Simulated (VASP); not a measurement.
ZnGeP₂ (chalcopyrite): the formation energy from VASP (plane waves, PAW) at several levels of theory. The references are the elements' solids at the same level; no temperature or zero-point terms are added.   The references are hcp Zn, diamond-structure Ge and black phosphorus. Black phosphorus is layered, and without a dispersion term the binding between its layers is unreliable, which carries over to the formation energies; ZnGeP₂ itself has no such weakly bound layers.

| level | formation energy (eV/atom) |
|---|---|
| LDA | -0.214 |
| PBE | -0.226 |
| PBEsol | -0.209 |

The cell of the LDA run:

```cif
data_Ge4P8Zn4
_chemical_formula_sum 'Zn4 Ge4 P8'
_space_group_name_H-M_alt 'I-42d'
_space_group_IT_number 122
_space_group_name_Hall 'I -4 2bw'
_cell_length_a 5.38061
_cell_length_b 5.38061
_cell_length_c 10.60055
_cell_angle_alpha 90.000
_cell_angle_beta 90.000
_cell_angle_gamma 90.000
loop_
_atom_site_label
_atom_site_type_symbol
_atom_site_symmetry_multiplicity
_atom_site_Wyckoff_symbol
_atom_site_fract_x
_atom_site_fract_y
_atom_site_fract_z
_atom_site_occupancy
Zn1 Zn 4 a 0.00000 0.00000 0.00000 1
Ge1 Ge 4 b 0.00000 0.00000 0.50000 1
P1 P 8 d 0.25085 0.25000 0.12500 1
```
(The calculation used a cell of 8 atoms; values per cell refer to that cell.)

Only levels that ran to the end are used. Left out are those held back, those with too coarse a band path, GW runs whose mesh misses a band edge, hybrids' fits of cells that aren't cubic and levels without matching references; a question may draw on a part of the rest.
